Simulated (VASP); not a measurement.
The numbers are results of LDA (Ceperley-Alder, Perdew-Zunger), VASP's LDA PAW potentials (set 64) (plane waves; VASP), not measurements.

VASP ran on this input.

### POSCAR
```
C
1
    2.4469963674     0.0000000000    -0.0000000000
   -1.2234981837     2.1191613316     0.0000000000
    0.0000000000     0.0000000000    19.9963297107
C
2
Direct
  0.6666670000   0.3333330000   0.0000000000
  0.3333330000   0.6666670000   1.0000000000
```

**INCAR**
```
SYSTEM = C
PREC = Accurate; ENCUT = 520; LREAL = F
LASPH = T
EDIFF = 1E-8; NELM = 100; ALGO = Normal
ISMEAR = 0; SIGMA = 0.01
IBRION = 8; NSW = 1
LWAVE = F; LCHARG = F
LEPSILON = T
```

### KPOINTS
```
Automatic mesh
0
G
 17 17 2
```

POTCAR, in this order: C (LDA.64 set). Program: vasp_std.

What VASP printed:

File OSZICAR:
```
...
RMM:   6    -0.857440811342E-01   -0.16406E-08   -0.30440E-08  1946   0.601E-04
 Linear response to external field, progress :
  Direction:   1
       N       E                     dE             d eps       ncg     rms          rms(c)
RMM:   1    -0.109813875015E+01   -0.10981E+01   -0.89948E+00  5254   0.295E+00
RMM:   2    -0.111467484613E+01   -0.16536E-01   -0.22930E-03  4879   0.336E-01    0.543E-01
RMM:   3    -0.111293623907E+01    0.17386E-02   -0.16047E-03  4599   0.318E-01    0.316E-01
RMM:   4    -0.111707715313E+01   -0.41409E-02   -0.26456E-03  4562   0.402E-01    0.339E-02
RMM:   5    -0.111753857876E+01   -0.46143E-03   -0.60809E-05  4974   0.730E-02    0.317E-03
RMM:   6    -0.111758636951E+01   -0.47791E-04    0.47207E-07  5134   0.118E-02    0.185E-03
RMM:   7    -0.111762759349E+01   -0.41224E-04    0.19478E-06  4905   0.359E-03    0.333E-04
RMM:   8    -0.111763205366E+01   -0.44602E-05    0.97898E-07  5255   0.128E-03    0.985E-05
RMM:   9    -0.111763252606E+01   -0.47240E-06   -0.43758E-07  4961   0.539E-04    0.221E-05
RMM:  10    -0.111763228721E+01    0.23886E-06   -0.25625E-07  4153   0.274E-04    0.484E-06
 Linear response to external field, progress :
  Direction:   2
       N       E                     dE             d eps       ncg     rms          rms(c)
RMM:   1    -0.109780178836E+01   -0.10978E+01   -0.89913E+00  5381   0.303E+00
RMM:   2    -0.111472665792E+01   -0.16925E-01   -0.23299E-03  4903   0.343E-01    0.543E-01
RMM:   3    -0.111299275543E+01    0.17339E-02   -0.15953E-03  4560   0.317E-01    0.315E-01
RMM:   4    -0.111712652379E+01   -0.41338E-02   -0.26607E-03  4499   0.402E-01    0.339E-02
RMM:   5    -0.111758574957E+01   -0.45923E-03   -0.58948E-05  5037   0.718E-02    0.336E-03
RMM:   6    -0.111763152035E+01   -0.45771E-04    0.24604E-06  4859   0.106E-02    0.197E-03
RMM:   7    -0.111767251308E+01   -0.40993E-04    0.58993E-06  4573   0.340E-03    0.290E-04
RMM:   8    -0.111768221462E+01   -0.97015E-05    0.26785E-06  5162   0.112E-03    0.966E-05
RMM:   9    -0.111768192780E+01    0.28682E-06    0.53789E-07  4838   0.489E-04    0.431E-05
RMM:  10    -0.111768252616E+01   -0.59836E-06    0.86437E-08  4220   0.281E-04    0.510E-06
 Linear response to external field, progress :
  Direction:   3
       N       E                     dE             d eps       ncg     rms          rms(c)
RMM:   1    -0.850941337020E-01   -0.85094E-01   -0.10361E-01  2170   0.186E+00
RMM:   2    -0.857218087109E-01   -0.62768E-03   -0.14989E-03  1910   0.356E-01    0.479E-01
RMM:   3    -0.475821205323E-01    0.38140E-01   -0.41430E-02  1739   0.120E+00    0.182E-01
RMM:   4    -0.379727685898E-01    0.96094E-02   -0.25022E-02  1826   0.868E-01    0.973E-02
RMM:   5    -0.364345848817E-01    0.15382E-02   -0.41440E-03  1825   0.311E-01    0.367E-02
RMM:   6    -0.361493545796E-01    0.28523E-03   -0.16915E-03  2001   0.178E-01    0.193E-02
RMM:   7    -0.362032917235E-01   -0.53937E-04   -0.22913E-04  1985   0.781E-02    0.101E-02
RMM:   8    -0.361179806489E-01    0.85311E-04   -0.33466E-04  2064   0.585E-02    0.406E-03
RMM:   9    -0.360585692656E-01    0.59411E-04   -0.59938E-06  2125   0.126E-02    0.333E-03
RMM:  10    -0.360354126662E-01    0.23157E-04   -0.94177E-06  2213   0.110E-02    0.712E-04
RMM:  11    -0.360297742895E-01    0.56384E-05   -0.73755E-07  2147   0.359E-03    0.462E-04
RMM:  12    -0.360200618649E-01    0.97124E-05   -0.51549E-07  2153   0.309E-03    0.270E-04
RMM:  13    -0.360193234004E-01    0.73846E-06   -0.18665E-07  2146   0.191E-03    0.142E-04
RMM:  14    -0.360175227486E-01    0.18007E-05   -0.26222E-08  2158   0.776E-04    0.701E-05
RMM:  15    -0.360182089136E-01   -0.68616E-06   -0.58831E-09  2033   0.524E-04    0.157E-05
RMM:  16    -0.360180353555E-01    0.17356E-06    0.20731E-10  1907   0.155E-04    0.742E-06
 Linear response DOF=           2
 Linear response progress:
  Degree of freedom:   1/  2
       N       E                     dE             d eps       ncg     rms          rms(c)
RMM:   1    -0.126976735819E+00   -0.12698E+00    0.96811E-03  9854   0.285E+00
RMM:   2    -0.117323929920E+00    0.96528E-02   -0.45694E-03  8339   0.602E-01    0.244E-01
RMM:   3    -0.117244090804E+00    0.79839E-04   -0.91269E-04  6835   0.254E-01    0.132E-01
RMM:   4    -0.118249104134E+00   -0.10050E-02   -0.93330E-04  6840   0.251E-01    0.141E-02
RMM:   5    -0.118163639375E+00    0.85465E-04    0.10347E-05  7823   0.431E-02    0.250E-03
RMM:   6    -0.118169190446E+00   -0.55511E-05   -0.89745E-06  8578   0.795E-03    0.750E-04
RMM:   7    -0.118160216564E+00    0.89739E-05    0.40515E-06  8922   0.291E-03    0.232E-04
RMM:   8    -0.118162307241E+00   -0.20907E-05    0.90558E-07  9206   0.121E-03    0.589E-05
RMM:   9    -0.118161836082E+00    0.47116E-06    0.54522E-07  9567   0.621E-04    0.153E-05
RMM:  10    -0.118161768130E+00    0.67952E-07    0.25438E-07 10820   0.423E-04    0.636E-06
RMM:  11    -0.118161769111E+00   -0.98125E-09    0.64211E-07 11572   0.373E-04    0.317E-06
RMM:  12    -0.118161731097E+00    0.38014E-07    0.60336E-07 11761   0.359E-04    0.147E-06
RMM:  13    -0.118161711900E+00    0.19197E-07    0.66923E-07 11830   0.355E-04    0.377E-06
RMM:  14    -0.118161737510E+00   -0.25610E-07    0.68973E-07 12074   0.351E-04    0.148E-06
RMM:  15    -0.118161738873E+00   -0.13629E-08    0.65194E-07 12114   0.350E-04    0.548E-07
RMM:  16    -0.118161739959E+00   -0.10862E-08    0.70903E-07 11759   0.348E-04    0.174E-07
RMM:  17    -0.118161740172E+00   -0.21351E-09    0.67999E-07 11586   0.348E-04    0.968E-08
 Linear response progress:
  Degree of freedom:   2/  2
       N       E                     dE             d eps       ncg     rms          rms(c)
RMM:   1    -0.147616535525E+00   -0.14762E+00    0.62592E-02  1826   0.261E+00
RMM:   2    -0.147933941676E+00   -0.31741E-03   -0.22806E-03  1850   0.395E-01    0.197E-01
RMM:   3    -0.147688534927E+00    0.24541E-03   -0.75624E-04  1776   0.215E-01    0.102E-01
RMM:   4    -0.147966797900E+00   -0.27826E-03   -0.40561E-04  1856   0.155E-01    0.179E-02
RMM:   5    -0.147814476411E+00    0.15232E-03   -0.35658E-05  1881   0.424E-02    0.282E-03
RMM:   6    -0.147820747533E+00   -0.62711E-05   -0.16028E-06  1948   0.796E-03    0.119E-03
RMM:   7    -0.147809316375E+00    0.11431E-04   -0.86597E-07  1950   0.332E-03    0.313E-04
RMM:   8    -0.147817021670E+00   -0.77053E-05   -0.74927E-07  1948   0.170E-03    0.186E-04
RMM:   9    -0.147817324650E+00   -0.30298E-06   -0.80063E-07  2205   0.123E-03    0.113E-04
RMM:  10    -0.147817246485E+00    0.78165E-07   -0.79435E-07  2177   0.104E-03    0.417E-05
RMM:  11    -0.147817264871E+00   -0.18386E-07   -0.76131E-07  2256   0.633E-04    0.256E-05
RMM:  12    -0.147817403641E+00   -0.13877E-06   -0.78827E-07  2246   0.565E-04    0.108E-05
RMM:  13    -0.147817362651E+00    0.40990E-07   -0.12154E-06  2238   0.463E-04    0.602E-06
RMM:  14    -0.147817399989E+00   -0.37338E-07   -0.74493E-07  2252   0.435E-04    0.339E-06
RMM:  15    -0.147817389093E+00    0.10896E-07   -0.78560E-07  2224   0.412E-04    0.120E-06
RMM:  16    -0.147817388996E+00    0.96191E-10   -0.78226E-07  2127   0.387E-04    0.497E-07
RMM:  17    -0.147817388944E+00    0.52248E-10   -0.82554E-07  2113   0.373E-04    0.354E-07
RMM:  18    -0.147817388585E+00    0.35876E-09   -0.85582E-07  2062   0.371E-04    0.127E-07
RMM:  19    -0.147817389101E+00   -0.51585E-09   -0.82334E-07  1984   0.369E-04    0.787E-08
 Linear response finished
```

**OUTCAR**
```
------------------------ aborting loop because EDIFF is reached ----------------------------------------

 HEAD OF MICROSCOPIC STATIC DIELECTRIC TENSOR (INDEPENDENT PARTICLE, excluding Hartree and local field effects)
 ------------------------------------------------------
           4.890599     0.000000    -0.000000
           0.000000     4.890600     0.000000
           0.000000     0.000000     1.299262
 ------------------------------------------------------

 MACROSCOPIC STATIC DIELECTRIC TENSOR (including local field effects in DFT)
 ------------------------------------------------------
           4.876845     0.000000    -0.000000
           0.000000     4.876846     0.000000
          -0.000000    -0.000000     1.116245
 ------------------------------------------------------

 PIEZOELECTRIC TENSOR (including local field effects)  for field in x, y, z        (e  Angst)
          XX          YY          ZZ          XY          YZ          ZX
  --------------------------------------------------------------------------------
  x     0.00000     0.00000     0.00000     0.00000     0.00000     0.00000
  y     0.00000     0.00000     0.00000     0.00000     0.00000     0.00000
  z     0.00000     0.00000     0.00000     0.00000     0.00000     0.00000

 PIEZOELECTRIC TENSOR (including local field effects)  for field in x, y, z        (C/m^2)
          XX          YY          ZZ          XY          YZ          ZX
  --------------------------------------------------------------------------------
  x     0.00000     0.00000     0.00000     0.00000     0.00000     0.00000
  y     0.00000     0.00000     0.00000     0.00000     0.00000     0.00000
  z     0.00000     0.00000     0.00000     0.00000     0.00000     0.00000

 BORN EFFECTIVE CHARGES (including local field effects) (in |e|, cummulative output)
 ---------------------------------------------------------------------------------
 ion    1
    1     0.00000     0.00000     0.00000
    2     0.00000     0.00000     0.00000
    3     0.00000     0.00000     0.00000
 ion    2
    1     0.00000     0.00000     0.00000
    2     0.00000     0.00000     0.00000
    3     0.00000     0.00000     0.00000

   1 f  =   48.003121 THz   301.612503 2PiTHz 1601.211754 cm-1   198.524866 meV
             X         Y         Z           dx          dy          dz
      1.223499  0.706386  0.000000     0.000000    0.707107   -0.000000
     -0.000001  1.412775  0.000000    -0.000000   -0.707107    0.000000

   2 f  =   48.003114 THz   301.612458 2PiTHz 1601.211517 cm-1   198.524837 meV
             X         Y         Z           dx          dy          dz
      1.223499  0.706386  0.000000    -0.707107    0.000000    0.000000
     -0.000001  1.412775  0.000000     0.707107   -0.000000    0.000000

   3 f  =   26.846029 THz   168.678573 2PiTHz  895.487125 cm-1   111.026203 meV
             X         Y         Z           dx          dy          dz
      1.223499  0.706386  0.000000    -0.000000    0.000000   -0.707107
     -0.000001  1.412775  0.000000     0.000000    0.000000    0.707107

   4 f  =    0.000001 THz     0.000004 2PiTHz    0.000023 cm-1     0.000003 meV
             X         Y         Z           dx          dy          dz
      1.223499  0.706386  0.000000     0.185964    0.682215   -0.000000
     -0.000001  1.412775  0.000000     0.185964    0.682215    0.000000

   5 f/i=    0.000000 THz     0.000001 2PiTHz    0.000005 cm-1     0.000001 meV
             X         Y         Z           dx          dy          dz
      1.223499  0.706386  0.000000     0.000000    0.000000    0.707107
     -0.000001  1.412775  0.000000    -0.000000    0.000000    0.707107

   6 f/i=    0.000000 THz     0.000001 2PiTHz    0.000006 cm-1     0.000001 meV
             X         Y         Z           dx          dy          dz
      1.223499  0.706386  0.000000    -0.682215    0.185964   -0.000000
     -0.000001  1.412775  0.000000    -0.682215    0.185964    0.000000

 MACROSCOPIC STATIC DIELECTRIC TENSOR IONIC CONTRIBUTION
 ------------------------------------------------------
           0.000000     0.000000     0.000000
           0.000000     0.000000     0.000000
           0.000000     0.000000     0.000000
 ------------------------------------------------------

 ELASTIC MODULI CONTR FROM IONIC RELAXATION (kBar)
 Direction    XX          YY          ZZ          XY          YZ          ZX
 --------------------------------------------------------------------------------
 XX         -47.8545     47.8546      0.0000     -0.0000      0.0000     -0.0000
 YY          47.8546    -47.8546     -0.0000      0.0000      0.0000      0.0000
 ZZ           0.0000     -0.0000     -0.0000      0.0000      0.0000      0.0000
 XY          -0.0000      0.0000      0.0000    -47.8546      0.0000     -0.0000
 YZ           0.0000      0.0000      0.0000      0.0000      0.0000      0.0000
 ZX          -0.0000      0.0000      0.0000     -0.0000      0.0000     -0.0000
 --------------------------------------------------------------------------------

 PIEZOELECTRIC TENSOR IONIC CONTR  for field in x, y, z        (C/m^2)
          XX          YY          ZZ          XY          YZ          ZX
  --------------------------------------------------------------------------------
  x     0.00000     0.00000     0.00000     0.00000     0.00000     0.00000
  y     0.00000     0.00000     0.00000     0.00000     0.00000     0.00000
  z     0.00000     0.00000     0.00000     0.00000     0.00000     0.00000
```
(Selected blocks of OUTCAR.)

The cell holds a wide vacuum, so values per volume refer to the whole cell. The in-plane dielectric constant is an artefact of the k-mesh: graphene is a semimetal whose bands touch at K, which the 17 × 17 mesh misses, so the run sees a false gap. The value keeps growing as the mesh gets denser.

The cell is a single flat sheet of graphene with vacuum.
